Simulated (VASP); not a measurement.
Computed with r2SCAN meta-GGA, VASP's PBE PAW potentials (set 64) (plane waves; VASP).

Input for VASP

### INCAR
```
ALGO = Normal
DIPOL = 0.5 0.5 0.5
EDIFF = 1E-5
EDIFFG = -0.03
ENCUT = 450
IBRION = 2
IDIPOL = 3
ISIF = 2
ISMEAR = 1
LASPH = .TRUE.
LCHARG = .FALSE.
LDIPOL = .TRUE.
LMIXTAU = .TRUE.
LREAL = .FALSE.
LWAVE = .TRUE.
METAGGA = R2SCAN
NELM = 100
NELMIN = 4
NSW = 50
PREC = Normal
SIGMA = 0.1
SYSTEM = Li(100) slab
```

POSCAR:
```
Li(100) slab
1.0
  3.4670138087   0.0000000000   0.0000000000
  0.0000000000   3.4670138087   0.0000000000
  0.0000000000   0.0000000000  25.3022469074
Li
6
Cartesian
  1.7335069043   0.0000000000   8.3173546034
  0.0000000000   1.7335069043  10.0508621435
  1.7335069043   0.0000000000  11.7843696836
  0.0000000000   1.7335069043  13.5178772238
  1.7335069043   0.0000000000  15.2513847639
  0.0000000000   1.7335069043  16.9848923040
```

**KPOINTS**
```
K-points
0
G
 8 8 1
0 0 0
```

POTCAR, in this order: Li_sv (PBE.64 set). Program: vasp_std.

The run wrote:

File OSZICAR:
```
...
DAV:  11    -0.135865418072E+02   -0.12109E-03   -0.12025E-05   280   0.360E-02    0.294E-04
DAV:  12    -0.135865987219E+02   -0.56915E-04   -0.26600E-06   270   0.230E-02    0.296E-04
DAV:  13    -0.135866017700E+02   -0.30480E-05   -0.53340E-07   255   0.919E-03
   5 F= -.13586602E+02 E0= -.13585282E+02  d E =0.557278E-01
       N       E                     dE             d eps       ncg     rms          rms(c)
DAV:   1    -0.135857360707E+02    0.86265E-03   -0.37575E+00   390   0.231E+01    0.102E-01
DAV:   2    -0.136050909903E+02   -0.19355E-01   -0.30662E-02   440   0.184E+00    0.414E-02
DAV:   3    -0.135929912917E+02    0.12100E-01   -0.18157E-02   400   0.131E+00    0.280E-02
DAV:   4    -0.135913507981E+02    0.16405E-02   -0.10181E-02   390   0.940E-01    0.229E-02
DAV:   5    -0.135953151066E+02   -0.39643E-02   -0.81788E-04   453   0.311E-01    0.156E-02
DAV:   6    -0.135898985733E+02    0.54165E-02   -0.26249E-03   395   0.533E-01    0.115E-02
DAV:   7    -0.135890166312E+02    0.88194E-03   -0.55089E-04   390   0.222E-01    0.684E-03
DAV:   8    -0.135888971105E+02    0.11952E-03   -0.33444E-04   430   0.188E-01    0.409E-03
DAV:   9    -0.135887569418E+02    0.14017E-03   -0.65520E-05   405   0.834E-02    0.301E-03
DAV:  10    -0.135885082342E+02    0.24871E-03   -0.14749E-04   395   0.120E-01    0.221E-03
DAV:  11    -0.135884722787E+02    0.35956E-04   -0.70836E-05   410   0.792E-02    0.164E-03
DAV:  12    -0.135881754672E+02    0.29681E-03   -0.10113E-04   395   0.141E-01    0.179E-03
DAV:  13    -0.135881365845E+02    0.38883E-04   -0.41663E-05   374   0.923E-02    0.139E-03
DAV:  14    -0.135881105976E+02    0.25987E-04   -0.95477E-05   390   0.114E-01    0.162E-03
DAV:  15    -0.135880977930E+02    0.12805E-04   -0.82905E-05   390   0.892E-02    0.131E-03
DAV:  16    -0.135881269096E+02   -0.29117E-04   -0.54395E-06   335   0.219E-02    0.135E-03
DAV:  17    -0.135881663927E+02   -0.39483E-04   -0.12881E-05   280   0.353E-02    0.157E-03
DAV:  18    -0.135882641579E+02   -0.97765E-04   -0.89535E-05   390   0.908E-02    0.105E-03
DAV:  19    -0.135882570993E+02    0.70587E-05   -0.11518E-04   390   0.960E-02    0.473E-04
DAV:  20    -0.135882553696E+02    0.17297E-05   -0.10967E-05   346   0.321E-02
   6 F= -.13588255E+02 E0= -.13587453E+02  d E =-.165360E-02
       N       E                     dE             d eps       ncg     rms          rms(c)
DAV:   1    -0.135883262105E+02   -0.69111E-04   -0.87604E-02   390   0.349E+00    0.902E-03
DAV:   2    -0.135888869753E+02   -0.56076E-03   -0.21964E-03   405   0.470E-01    0.663E-03
DAV:   3    -0.135879256690E+02    0.96131E-03   -0.71361E-04   390   0.292E-01    0.466E-03
DAV:   4    -0.135878690854E+02    0.56584E-04   -0.79202E-05   468   0.104E-01    0.503E-03
DAV:   5    -0.135878297514E+02    0.39334E-04   -0.84804E-05   390   0.952E-02    0.416E-03
DAV:   6    -0.135877378456E+02    0.91906E-04   -0.18309E-04   390   0.142E-01    0.217E-03
DAV:   7    -0.135882921222E+02   -0.55428E-03   -0.40788E-04   390   0.197E-01    0.185E-03
DAV:   8    -0.135881835529E+02    0.10857E-03   -0.17343E-04   390   0.129E-01    0.171E-03
DAV:   9    -0.135881646777E+02    0.18875E-04   -0.52458E-06   365   0.185E-02    0.189E-03
DAV:  10    -0.135881549617E+02    0.97161E-05   -0.51165E-06   285   0.319E-02
   7 F= -.13588155E+02 E0= -.13587419E+02  d E =-.155319E-02
       N       E                     dE             d eps       ncg     rms          rms(c)
DAV:   1    -0.135889937037E+02   -0.82903E-03   -0.35236E-01   390   0.702E+00    0.257E-02
DAV:   2    -0.135938172618E+02   -0.48236E-02   -0.46174E-03   390   0.798E-01    0.890E-03
DAV:   3    -0.135903087660E+02    0.35085E-02   -0.23572E-03   390   0.517E-01    0.720E-03
DAV:   4    -0.135893316978E+02    0.97707E-03   -0.63225E-04   390   0.366E-01    0.573E-03
DAV:   5    -0.135891310074E+02    0.20069E-03   -0.12400E-04   390   0.116E-01    0.415E-03
DAV:   6    -0.135890174683E+02    0.11354E-03   -0.84291E-05   390   0.108E-01    0.267E-03
DAV:   7    -0.135890840899E+02   -0.66622E-04   -0.37675E-04   390   0.192E-01    0.180E-03
DAV:   8    -0.135890428956E+02    0.41194E-04   -0.11261E-05   361   0.389E-02    0.188E-03
DAV:   9    -0.135890577959E+02   -0.14900E-04   -0.28284E-05   360   0.580E-02    0.172E-03
DAV:  10    -0.135890257294E+02    0.32067E-04   -0.35888E-05   358   0.732E-02    0.218E-03
DAV:  11    -0.135891420517E+02   -0.11632E-03   -0.72515E-05   382   0.930E-02    0.266E-03
DAV:  12    -0.135891319635E+02    0.10088E-04   -0.60339E-06   265   0.311E-02    0.264E-03
DAV:  13    -0.135892642894E+02   -0.13233E-03   -0.86661E-05   382   0.901E-02    0.322E-03
DAV:  14    -0.135893499624E+02   -0.85673E-04   -0.14268E-04   390   0.124E-01    0.325E-03
DAV:  15    -0.135893425178E+02    0.74445E-05   -0.23269E-06   370   0.167E-02
   8 F= -.13589343E+02 E0= -.13588746E+02  d E =-.274075E-02
       N       E                     dE             d eps       ncg     rms          rms(c)
DAV:   1    -0.135892919378E+02    0.58025E-04   -0.14142E+00   390   0.141E+01    0.694E-02
DAV:   2    -0.135989727494E+02   -0.96808E-02   -0.13465E-02   390   0.133E+00    0.219E-02
DAV:   3    -0.135945419002E+02    0.44308E-02   -0.77763E-03   390   0.967E-01    0.179E-02
DAV:   4    -0.135919164359E+02    0.26255E-02   -0.90956E-04   390   0.319E-01    0.124E-02
DAV:   5    -0.135912200575E+02    0.69638E-03   -0.77656E-04   405   0.349E-01    0.731E-03
DAV:   6    -0.135912951931E+02   -0.75136E-04   -0.35626E-04   390   0.241E-01    0.565E-03
DAV:   7    -0.135908222125E+02    0.47298E-03   -0.23158E-04   390   0.206E-01    0.235E-03
DAV:   8    -0.135907593788E+02    0.62834E-04   -0.94226E-05   400   0.107E-01    0.106E-03
DAV:   9    -0.135907511352E+02    0.82436E-05   -0.82212E-05   400   0.103E-01
   9 F= -.13590751E+02 E0= -.13590408E+02  d E =-.414937E-02
       N       E                     dE             d eps       ncg     rms          rms(c)
DAV:   1    -0.135907735765E+02   -0.14198E-04   -0.13150E-02   390   0.136E+00    0.727E-03
DAV:   2    -0.135907799968E+02   -0.64203E-05   -0.27003E-04   390   0.217E-01    0.333E-03
DAV:   3    -0.135909054541E+02   -0.12546E-03   -0.27038E-04   390   0.188E-01    0.199E-03
DAV:   4    -0.135906351444E+02    0.27031E-03   -0.10315E-04   390   0.157E-01    0.128E-03
DAV:   5    -0.135906934992E+02   -0.58355E-04   -0.81271E-06   280   0.305E-02    0.994E-04
DAV:   6    -0.135907044903E+02   -0.10991E-04   -0.11847E-06   315   0.117E-02    0.112E-03
DAV:   7    -0.135907063648E+02   -0.18744E-05   -0.11826E-06   270   0.135E-02
  10 F= -.13590706E+02 E0= -.13590344E+02  d E =-.410459E-02
       N       E                     dE             d eps       ncg     rms          rms(c)
DAV:   1    -0.135917647984E+02   -0.10603E-02   -0.61097E-01   390   0.108E+01    0.338E-02
DAV:   2    -0.135936186006E+02   -0.18538E-02   -0.62082E-03   390   0.954E-01    0.150E-02
DAV:   3    -0.135916162896E+02    0.20023E-02   -0.20789E-03   390   0.554E-01    0.125E-02
DAV:   4    -0.135912004083E+02    0.41588E-03   -0.43710E-04   400   0.205E-01    0.874E-03
DAV:   5    -0.135912678157E+02   -0.67407E-04   -0.48426E-04   390   0.233E-01    0.377E-03
DAV:   6    -0.135913852283E+02   -0.11741E-03   -0.27570E-04   390   0.183E-01    0.187E-03
DAV:   7    -0.135912992893E+02    0.85939E-04   -0.52255E-05   392   0.707E-02    0.158E-03
DAV:   8    -0.135913673574E+02   -0.68068E-04   -0.29686E-05   365   0.676E-02    0.121E-03
DAV:   9    -0.135914170931E+02   -0.49736E-04   -0.63574E-05   382   0.101E-01    0.106E-03
DAV:  10    -0.135914287357E+02   -0.11643E-04   -0.39578E-06   355   0.273E-02    0.967E-04
DAV:  11    -0.135913990841E+02    0.29652E-04   -0.28891E-06   280   0.189E-02    0.112E-03
DAV:  12    -0.135914552173E+02   -0.56133E-04   -0.23416E-05   350   0.568E-02    0.897E-04
DAV:  13    -0.135914643073E+02   -0.90901E-05   -0.24287E-06   285   0.185E-02
  11 F= -.13591464E+02 E0= -.13591123E+02  d E =-.757943E-03
```

### OUTCAR
```
------------------------ aborting loop because EDIFF is reached ----------------------------------------
  FORCE on cell =-STRESS in cart. coord.  units (eV):
  Direction    XX          YY          ZZ          XY          YZ          ZX
  --------------------------------------------------------------------------------------
  Total       -1.8838734     -1.8838734     -0.0631793      0.0000000      0.0000000      0.0000000
  in kB       -9.9241211     -9.9241211     -0.3328244      0.0000000      0.0000000      0.0000000
  external PRESSURE =      -6.7270222 kB  Pullay stress =       0.0000000 kB
  volume of cell :      304.14
      direct lattice vectors                 reciprocal lattice vectors
     3.467013809  0.000000000  0.000000000     0.288432656  0.000000000  0.000000000
     0.000000000  3.467013809  0.000000000     0.000000000  0.288432656  0.000000000
     0.000000000  0.000000000 25.302246907     0.000000000  0.000000000  0.039522182
 POSITION                                       TOTAL-FORCE (eV/Angst)
 -----------------------------------------------------------------------------------
      1.73351      0.00000      8.25441         0.000000      0.000000     -0.001270
      3.46701      1.73351     10.06188         0.000000      0.000000      0.015177
      1.73351      0.00000     11.78033         0.000000      0.000000     -0.003336
      0.00000      1.73351     13.52192         0.000000      0.000000      0.003336
      1.73351      0.00000     15.24037        -0.000000      0.000000     -0.015177
      0.00000      1.73351     17.04783        -0.000000      0.000000      0.001270
 -----------------------------------------------------------------------------------
    total drift:                                0.000000      0.000000      0.000000
  FREE ENERGIE OF THE ION-ELECTRON SYSTEM (eV)
  ---------------------------------------------------
  free  energy   TOTEN  =       -13.5914643073 eV

  energy  without entropy=      -13.5904389477  energy(sigma->0) =      -13.59112252

 reached required accuracy - stopping structural energy minimisation
```
(Selected blocks of OUTCAR.)

CONTCAR:
```
Li(100) slab
   1.00000000000000
     3.4670138087000000    0.0000000000000000    0.0000000000000000
     0.0000000000000000    3.4670138087000000    0.0000000000000000
     0.0000000000000000    0.0000000000000000   25.3022469074000007
  Li
     6
Direct
     0.5000000000000000    0.0000000000000000    0.3262324137783963
     1.0000000000000000    0.5000000000000000    0.3976673643418637
     0.5000000000000000    0.0000000000000000    0.4655843872900232
     0.0000000000000000    0.5000000000000000    0.5344156127099768
     0.5000000000000000    0.0000000000000000    0.6023326356581362
     0.0000000000000000    0.5000000000000000    0.6737675862216036
```

**OUTCAR**
```
 val. band max:       -1.4572074879   @ k =   0.3750   0.2500   0.0000

 cond. band min:      -1.3560976499   @ k =   0.5000   0.3750   0.0000


 Fermi energy:        -1.4422371880

 k-point     1 :       0.0000    0.0000    0.0000
  band No.  band energies     occupation
      1     -50.4487      2.00000
      2     -50.4487      2.00000
      3     -49.7576      2.00000
      4     -49.7517      2.00000
      5     -49.7409      2.00000
      6     -49.7316      2.00000
      7      -5.0981      2.00000
      8      -4.4848      2.00000
      9      -3.5187      2.00000
     10      -2.2873      2.00000
     11      -1.0923     -0.00001
     12       0.1654     -0.00000
     13       1.4401      0.00000

 k-point     2 :       0.1250    0.0000    0.0000
  band No.  band energies     occupation
      1     -50.4484      2.00000
      2     -50.4484      2.00000
      3     -49.7564      2.00000
      4     -49.7511      2.00000
      5     -49.7410      2.00000
      6     -49.7323      2.00000
      7      -4.9403      2.00000
      8      -4.3275      2.00000
      9      -3.3598      2.00000
     10      -2.1271      2.00000
     11      -0.9258     -0.00000
     12       0.3270     -0.00000
     13       1.6001      0.00000

 k-point     3 :       0.2500    0.0000    0.0000
  band No.  band energies     occupation
      1     -50.4479      2.00000
      2     -50.4479      2.00000
      3     -49.7534      2.00000
      4     -49.7497      2.00000
      5     -49.7414      2.00000
      6     -49.7344      2.00000
      7      -4.4654      2.00000
      8      -3.8525      2.00000
      9      -2.8905      2.00000
     10      -1.6754      2.00474
     11      -0.5204     -0.00000
     12       0.4210     -0.00000
     13       1.2606      0.00000

 k-point     4 :       0.3750    0.0000    0.0000
  band No.  band energies     occupation
      1     -50.4474      2.00000
      2     -50.4474      2.00000
      3     -49.7493      2.00000
...
```

At this cut-off the stress carries a Pulay error, which pulls relaxed volumes low.

The cell is a thin slab with vacuum, built from Li (bcc): (100) face.
